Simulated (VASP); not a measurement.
Calculation: PBE GGA, VASP's PBE PAW potentials (set 64) (plane waves; VASP).

A VASP calculation is set up with these files.

**INCAR**
```
SYSTEM = Pd, (111) planes slid
PREC = Normal
ENCUT = 400
EDIFF = 1E-5
NELM = 100
ALGO = Normal
LREAL = Auto
LASPH = .TRUE.
ISMEAR = 1
SIGMA = 0.1
GGA = PE
LMAXMIX = 4
LWAVE = .TRUE.
LCHARG = .FALSE.
NELMIN = 4
SYMPREC = 1E-4
IBRION = 2
ISIF = 2
NSW = 0
EDIFFG = -0.03
```

File KPOINTS:
```
Automatic mesh
0
gamma
 14 14 2
0 0 0
```

### POSCAR
```
Pd, (111) planes slid
1.0
  2.7506450000   0.0000000000   0.0000000000
 -1.3753230000   2.3821290000   0.0000000000
 -0.6876610000  -0.3970210000  20.2130330000
Pd
9
Cartesian
 -0.0000013753   0.0000007941   0.0020213033
  1.3753216642   0.7940442467   2.2479116130
  0.0000010790   1.5880853171   4.4938019226
 -0.0000006321  -0.0000002303   6.7396922323
  1.3753224074   0.7940432223   8.9855825420
 -0.0000002407   1.5880862778  11.2314930646
  0.0000007988   0.0000007304  13.4773833743
  1.3753210877   0.7940441830  15.7232736840
  0.0000005025   1.5880852534  17.9691639936
```

POTCAR, in this order: Pd (PBE.64 set). Program: vasp_std.

Output of the run:

File OSZICAR:
```
       N       E                     dE             d eps       ncg     rms          rms(c)
DAV:   1     0.544741586413E+03    0.54474E+03   -0.39154E+04 12352   0.133E+03
DAV:   2    -0.300373946403E+02   -0.57478E+03   -0.54865E+03 13144   0.333E+02
DAV:   3    -0.487264049051E+02   -0.18689E+02   -0.17767E+02 13320   0.619E+01
DAV:   4    -0.489646081953E+02   -0.23820E+00   -0.23723E+00 12836   0.689E+00
DAV:   5    -0.489683377094E+02   -0.37295E-02   -0.37291E-02 13162   0.896E-01    0.237E+01
DAV:   6    -0.466882497186E+02    0.22801E+01   -0.82036E+00 12816   0.159E+01    0.125E+01
DAV:   7    -0.785336876988E+02   -0.31845E+02   -0.81378E+01 18904   0.914E+01    0.415E+01
DAV:   8    -0.504580197508E+02    0.28076E+02   -0.62153E+01 16234   0.343E+01    0.166E+01
DAV:   9    -0.472644355508E+02    0.31936E+01   -0.11180E+01 13192   0.226E+01    0.989E+00
DAV:  10    -0.478315599826E+02   -0.56712E+00   -0.70258E+00 13630   0.211E+01    0.134E+01
DAV:  11    -0.468743354752E+02    0.95722E+00   -0.48349E+00 13206   0.151E+01    0.686E+00
DAV:  12    -0.465589212584E+02    0.31541E+00   -0.17348E+00 13392   0.660E+00    0.363E+00
DAV:  13    -0.465564001109E+02    0.25211E-02   -0.61609E-01 13414   0.473E+00    0.372E+00
DAV:  14    -0.464808280801E+02    0.75572E-01   -0.84692E-02 13340   0.188E+00    0.219E+00
DAV:  15    -0.464807995383E+02    0.28542E-04   -0.31849E-02 13062   0.117E+00    0.239E+00
DAV:  16    -0.464514332512E+02    0.29366E-01   -0.56029E-02 13498   0.122E+00    0.116E+00
DAV:  17    -0.464519709790E+02   -0.53773E-03   -0.50224E-03 13036   0.455E-01    0.119E+00
DAV:  18    -0.464448965127E+02    0.70745E-02   -0.18841E-02 13878   0.700E-01    0.477E-01
DAV:  19    -0.464440813680E+02    0.81514E-03   -0.18477E-03 13234   0.197E-01    0.260E-01
DAV:  20    -0.464436550338E+02    0.42633E-03   -0.16039E-03 13030   0.230E-01    0.753E-02
DAV:  21    -0.464436538802E+02    0.11536E-05   -0.26751E-04 13050   0.934E-02    0.716E-02
DAV:  22    -0.464436322123E+02    0.21668E-04   -0.10875E-04  7688   0.546E-02    0.400E-02
DAV:  23    -0.464436262431E+02    0.59691E-05   -0.11884E-05  6366   0.197E-02
   1 F= -.46443626E+02 E0= -.46441711E+02  d E =-.574491E-02
```

### OUTCAR
```
------------------------ aborting loop because EDIFF is reached ----------------------------------------
  FORCE on cell =-STRESS in cart. coord.  units (eV):
  Direction    XX          YY          ZZ          XY          YZ          ZX
  --------------------------------------------------------------------------------------
  Total        5.7080506      5.3862791      9.3848497      0.2786636      0.8265137      1.4315632
  in kB       69.0505421     65.1580575    113.5289443      3.3710058      9.9983725     17.3176843
  external PRESSURE =      82.5791813 kB  Pullay stress =       0.0000000 kB
  volume of cell :      132.44
      direct lattice vectors                 reciprocal lattice vectors
     2.750645000  0.000000000  0.000000000     0.363551094  0.209896350  0.016491002
    -1.375323000  2.382129000  0.000000000     0.000000000  0.419792547  0.008245495
    -0.687661000 -0.397021000 20.213033000     0.000000000  0.000000000  0.049473031
 POSITION                                       TOTAL-FORCE (eV/Angst)
 -----------------------------------------------------------------------------------
     -0.00000      0.00000      0.00202         0.667715      0.385506      1.523694
      1.37532      0.79404      2.24791        -0.019844     -0.011457      0.028472
      0.00000      1.58809      4.49380         0.000244      0.000141      0.015754
     -0.00000     -0.00000      6.73969        -0.000006     -0.000003      0.013962
      1.37532      0.79404      8.98558         0.000000     -0.000000      0.000000
     -0.00000      1.58809     11.23149         0.000006      0.000003     -0.013962
      0.00000      0.00000     13.47738        -0.000244     -0.000141     -0.015754
      1.37532      0.79404     15.72327         0.019844      0.011457     -0.028472
      0.00000      1.58809     17.96916        -0.667715     -0.385506     -1.523694
 -----------------------------------------------------------------------------------
    total drift:                                0.000206     -0.000362      0.001490
  FREE ENERGIE OF THE ION-ELECTRON SYSTEM (eV)
  ---------------------------------------------------
  free  energy   TOTEN  =       -46.4436262431 eV

  energy  without entropy=      -46.4378813340  energy(sigma->0) =      -46.44171127
```
(Selected blocks of OUTCAR.)

File OUTCAR:
```
 val. band max:        9.8325082098   @ k =   0.2143   0.2143   0.0000

 cond. band min:       9.8339937815   @ k =   0.1429   0.3571  -0.0000


 Fermi energy:         9.8325606305

 k-point     1 :       0.0000    0.0000    0.0000
  band No.  band energies     occupation
      1       2.6715      2.00000
      2       3.1072      2.00000
      3       3.1164      2.00000
      4       4.1157      2.00000
      5       4.1423      2.00000
      6       4.5226      2.00000
      7       4.5789      2.00000
      8       4.5846      2.00000
      9       4.6932      2.00000
     10       5.9373      2.00000
     11       6.7784      2.00000
     12       6.8288      2.00000
     13       6.8451      2.00000
     14       6.9459      2.00000
     15       6.9514      2.00000
     16       6.9543      2.00000
     17       6.9639      2.00000
     18       6.9924      2.00000
     19       7.0312      2.00000
     20       7.0315      2.00000
     21       7.0679      2.00000
     22       7.1074      2.00000
     23       7.1182      2.00000
     24       7.1268      2.00000
     25       7.1654      2.00000
     26       7.1798      2.00000
     27       7.2136      2.00000
     28       7.2457      2.00000
     29       7.2665      2.00000
     30       7.2850      2.00000
     31       7.3275      2.00000
     32       7.3470      2.00000
     33       8.0735      2.00000
     34       8.1058      2.00000
     35       8.2270      2.00000
     36       8.4925      2.00000
     37       8.5650      2.00000
     38       8.5761      2.00000
     39       8.5768      2.00000
     40       8.5900      2.00000
     41       8.6231      2.00000
     42       8.6906      2.00000
     43       8.7398      2.00000
     44       8.9557      2.00000
     45       8.9764      2.00000
     46       9.1053      2.00000
     47       9.3028      2.00000
     48       9.4365      2.00000
     49       9.5693      2.00126
     50       9.5946      2.00390
     51       9.7511      1.98723
...
```

The cell is a supercell, built from Pd (fcc).
